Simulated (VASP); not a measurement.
# LuBi (Pm-3m) in VASP: a series of runs

The runs below take LuBi through single point, with PBEsol, LDA.

All numbers are computed with VASP 6.6.1; they aren't measurements. Logs are shortened: lines on timing, memory, paths and dates and some standing lists are left out, and cuts for length are marked.

## (1) The cell of the first run

Symmetry: Pm-3m, No. 221, cubic system. The conventional cell has a = 3.819 Å, b = 3.819 Å, c = 3.819 Å, α = 90.00°, β = 90.00°, γ = 90.00°. Lu (site symmetry m-3m) has 8 Bi at 3.31 Å and 6 Lu at 3.82 Å within 4.4 Å. Within 4.4 Å of Bi (site symmetry m-3m) lie 8 Lu at 3.31 Å and 6 Bi at 3.82 Å.

## (2) Single point, PBEsol

Contents of INCAR:

```
SYSTEM = LuBi
ALGO = Normal ; EDIFF = 1E-6
ENCUT = 600 ; GGA = PS
GGA_COMPAT = .FALSE. ; ISIF = 2
ISMEAR = -1 ; LASPH = .TRUE.
LCHARG = .FALSE. ; LREAL = .FALSE.
LWAVE = .FALSE. ; NBANDS = 27
NELM = 120 ; PREC = Accurate
SIGMA = 0.02
```

Contents of KPOINTS:

```
k-points
0
G
  4 4 4
  0 0 0
```

Contents of POSCAR:

```
LuBi
1.0
    3.8194134319      0.0000000000      0.0000000000
    0.0000000000      3.8194134319      0.0000000000
    0.0000000000      0.0000000000      3.8194134319
Lu Bi
1 1
Direct
    0.0000000000      0.0000000000      0.0000000000
    0.5000000000      0.5000000000      0.5000000000
```

Potentials or basis: VASP PAW PBE potentials, release 64 (Lu, Bi_d).

The run is started by

```
$ cat potpaw_PBE.64/Lu/POTCAR potpaw_PBE.64/Bi_d/POTCAR > POTCAR
$ mpirun -np 1 vasp_std > vasp.out
```

OUTCAR:

```text
SYSTEM = LuBi
   EDIFF = 1E-6
   ENCUT = 600
   GGA = PS
   ISIF = 2
   ISMEAR = -1
   LASPH = .TRUE.
   LREAL = .FALSE.
   NELM = 120
   PREC = Accurate

 ion  position               nearest neighbor table
   1  0.000  0.000  0.000-   2 3.31   2 3.31   2 3.31   2 3.31   2 3.31   2 3.31   2 3.31   2 3.31

   2  0.500  0.500  0.500-   1 3.31   1 3.31   1 3.31   1 3.31   1 3.31   1 3.31   1 3.31   1 3.31

  LATTYP: Found a simple cubic cell.
 ALAT       =     3.8194134319

  Lattice vectors:

 A1 = (   3.8194134319,   0.0000000000,   0.0000000000)
 A2 = (   0.0000000000,   3.8194134319,   0.0000000000)
 A3 = (   0.0000000000,   0.0000000000,   3.8194134319)

Analysis of symmetry for initial positions (statically):
=====================================================================
 Subroutine PRICEL returns:
 Original cell was already a primitive cell.

 Routine SETGRP: Setting up the symmetry group for a
 simple cubic supercell.

 Subroutine GETGRP returns: Found 48 space group operations
 (whereof 48 operations were pure point group operations)
 out of a pool of 48 trial point group operations.

The static configuration has the point symmetry O_h .

Analysis of symmetry for dynamics (positions and initial velocities):
=====================================================================
 Subroutine PRICEL returns:
 Original cell was already a primitive cell.

 Routine SETGRP: Setting up the symmetry group for a
 simple cubic supercell.

 Subroutine GETGRP returns: Found 48 space group operations
 (whereof 48 operations were pure point group operations)
 out of a pool of 48 trial point group operations.

The dynamic configuration has the point symmetry O_h .

 Subroutine INISYM returns: Found 48 space group operations
 (whereof 48 operations are pure point group operations),
 and found     1 'primitive' translations

----------------------------------------------------------------------------------------

                                     Primitive cell

  volume of cell :      55.7173

  direct lattice vectors                    reciprocal lattice vectors
     3.819413432  0.000000000  0.000000000     0.261820308  0.000000000  0.000000000
     0.000000000  3.819413432  0.000000000     0.000000000  0.261820308  0.000000000
[... 64 lines left out ...]
   ISPIN  =      1    spin polarized calculation?
   LNONCOLLINEAR =      F non collinear calculations
   LSORBIT =      F    spin-orbit coupling
   LASPH  =      T    aspherical Exc in radial PAW
   ENCUT  =  600.0 eV  44.10 Ry    6.64 a.u.   7.63  7.63  7.63*2*pi/ulx,y,z
   NELM   =    120;   NELMIN=  2; NELMDL= -5     # of ELM steps
   EDIFF  = 0.1E-05   stopping-criterion for ELM
   LREAL  =      F    real-space projection
   EDIFFG = 0.1E-04   stopping-criterion for IOM
   NSW    =      0    number of steps for IOM
   IBRION =     -1    ionic relax: 0-MD 1-quasi-New 2-CG
   NFREE  =      0    steps in history (QN), initial steepest desc. (CG)
   ISIF   =      2    stress and relaxation
   ISYM   =      2    0-nonsym 1-usesym 2-fastsym
   POTIM  = 0.5000    time-step for ionic-motion
   TEBEG  =    0.0;   TEEND  =   0.0 temperature during run
   PSTRESS=    0.0 pullay stress
   NELECT =      40.0000    total number of electrons
   NUPDOWN=      -1.0000    fix difference up-down
   EMIN   =  10.00;   EMAX   =-10.00  energy-range for DOS
   EFERMI =   0.00;   METHOD = LEGACY
   ISMEAR =    -1;   SIGMA  =   0.02  broadening in eV -4-tet -1-fermi 0-gaus
   EFERMI_NEDOS =   21; number of points for ismear=-14 and -15
   IALGO  =     38    algorithm
   IMIX   =      4    mixing-type and parameters
     AMIX     =   0.40;   BMIX     =  1.00
     AMIX_MAG =   1.60;   BMIX_MAG =  1.00
  volume/ion in A,a.u.               =      27.86       188.00
  Fermi-wavevector in a.u.,A,eV,Ry     =   1.465879  2.770110 29.236220  2.148802
  Thomas-Fermi vector in A             =   2.581683
   LORBIT       =      0    0 simple, 1 ext, 2 COOP (PROOUT), +10 PAW based schemes
   GGA     = PS    functional components
   LHFCALC =     F    Hartree Fock is set to
   AEXX    =    0.0000 exact exchange contribution
   IVDW    =     0    specifies the selected vdW correction
   LEPSILON=     F    determine dielectric tensor
   LRPA    =     F    only Hartree local field effects (RPA)
 non-spin polarized calculation
  energy-cutoff  :      600.00
  volume of cell :       55.72
 maximum number of plane-waves:      1877
 NGX is ok and might be reduce to    32
   NGX = 15   NGY = 15   NGZ = 15

 number of electron      40.0000002 magnetization

 Free energy of the ion-electron system (eV)
  ---------------------------------------------------
  ext. energy  EPLUGINS =         0.00000000
  ---------------------------------------------------
  free energy    TOTEN  =       -10.12136420 eV

  energy without entropy =      -10.11285613  energy(sigma->0) =      -10.11711016

 E-fermi :   5.9765     XC(G=0): -10.9623

 val. band max:        5.9408771003   @ k =   0.2500   0.2500   0.0000
 cond. band min:       6.0126678923   @ k =   0.5000   0.2500   0.0000
 fundamental gap:      0.0717907920
 Fermi energy:         5.9764760573

 k-point     1 :       0.0000    0.0000    0.0000
  band No.  band energies     occupation
      1     -51.0050      2.00000
      2     -21.6160      2.00000
      3     -21.6160      2.00000
      4     -21.6160      2.00000
      5     -16.4649      2.00000
      6     -16.4649      2.00000
[... 289 lines left out ...]
     26      10.8069      0.00000
     27      12.6612      0.00000

------------------------ aborting loop because EDIFF is reached ----------------------------------------

  FORCE on cell =-STRESS in cart. coord.  units (eV):
  Direction    XX          YY          ZZ          XY          YZ          ZX
  --------------------------------------------------------------------------------------
  -------------------------------------------------------------------------------------
  Total       -0.9879055     -0.9879055     -0.9879055     -0.0000000     -0.0000000      0.0000000
  in kB      -28.4076946    -28.4076946    -28.4076946     -0.0000000     -0.0000000      0.0000000
  external PRESSURE =     -28.4076946 kB  Pullay stress =       0.0000000 kB

 VOLUME and BASIS-vectors are now :
 -----------------------------------------------------------------------------
  energy-cutoff  :      600.00
  volume of cell :       55.72
      direct lattice vectors                 reciprocal lattice vectors
     3.819413432  0.000000000  0.000000000     0.261820308  0.000000000  0.000000000
     0.000000000  3.819413432  0.000000000     0.000000000  0.261820308  0.000000000
     0.000000000  0.000000000  3.819413432     0.000000000  0.000000000  0.261820308

 POSITION                                       TOTAL-FORCE (eV/Angst)
 -----------------------------------------------------------------------------------
      0.00000      0.00000      0.00000         0.000000      0.000000      0.000000
      1.90971      1.90971      1.90971         0.000000      0.000000      0.000000
 -----------------------------------------------------------------------------------
    total drift:                                0.000000      0.000000     -0.000000

  FREE ENERGIE OF THE ION-ELECTRON SYSTEM (eV)
  ---------------------------------------------------
  free  energy   TOTEN  =       -10.1213641996 eV

  energy  without entropy=      -10.1128561272  energy(sigma->0) =      -10.11711016
```

Run time: 14 s. Hardware: 1 thread of Intel Xeon (Emerald Rapids), shared host; peak memory 0.19 GiB.

What came out:

```yaml
Free_energy: -10.1214 eV
Pressure: -2.8 GPa
Band_gap_on_the_k_mesh: zero (bands 20 and 21 overlap by 0.54 eV)
```

Caveat: the k points lie up to 0.41 Å⁻¹ apart, too coarse for converged energies and pressures of a metal; the structure was generated, so it needn't be the stable form of LuBi; the PAW data sets were made with another functional, which shifts forces and pressure a little; spin-orbit coupling is left out, which moves the levels of the heavy elements.

## (3) Single point, LDA

Contents of INCAR:

```
SYSTEM = LuBi
PREC = Accurate
ENCUT = 600
EDIFF = 1E-6
ISMEAR = -1
SIGMA = 0.02
LREAL = .False.
LASPH = .True.
NELM = 120
ALGO = Normal
ISIF = 2
LWAVE = .False.
LCHARG = .True.
GGA = CA
LELF = .True.
LVHAR = .True.
NBANDS = 27
GGA_COMPAT = .False.
```

Contents of KPOINTS:

```
Automatic mesh
0
Gamma
  6 6 6
  0 0 0
```

POSCAR is that of step 2.

Potentials or basis: VASP PAW PBE potentials, release 64 (Lu, Bi_d).

The run is started by

```
$ cat potpaw_PBE.64/Lu/POTCAR potpaw_PBE.64/Bi_d/POTCAR > POTCAR
$ mpirun -np 1 vasp_std > vasp.out
```

Wall time 22 s (1 thread of Intel Xeon (Emerald Rapids), shared host); peak memory 0.18 GiB.

The run converged. Its results:

```
Free energy            : -10.7542 eV
Pressure               : -4.2 GPa
Band gap on the k mesh : zero (bands 20 and 21 overlap by 0.95 eV)
```

Levels at points of the mesh, in eV from the Fermi level:
| k point | band 17 | band 18 | band 19 | band 20 | band 21 | band 22 | band 23 | band 24 |
| --- | --- | --- | --- | --- | --- | --- | --- | --- |
| (0.00, 0.00, 0.00) | -5.67 | -0.45 | -0.45 | 0.40 | 0.40 | 0.40 | 0.96 | 3.31 |
| (0.50, 0.00, 0.00) | -5.67 | -5.67 | -0.61 | -0.61 | 0.09 | 3.36 | 4.18 | 4.30 |
| (0.50, 0.50, 0.00) | -5.67 | -3.37 | -3.37 | -1.37 | 1.92 | 1.92 | 2.21 | 2.43 |
| (0.50, 0.50, 0.50) | -5.63 | -3.76 | -3.76 | -3.76 | 2.53 | 2.53 | 2.53 | 3.96 |

Caveat: the cell stands under tension; the structure was generated, so it needn't be the stable form of LuBi; the PAW data sets were made with another functional, which shifts forces and pressure a little; spin-orbit coupling is left out, which moves the levels of the heavy elements.

The gap in the log of VASP goes by the Fermi energy; the results here count the filled bands.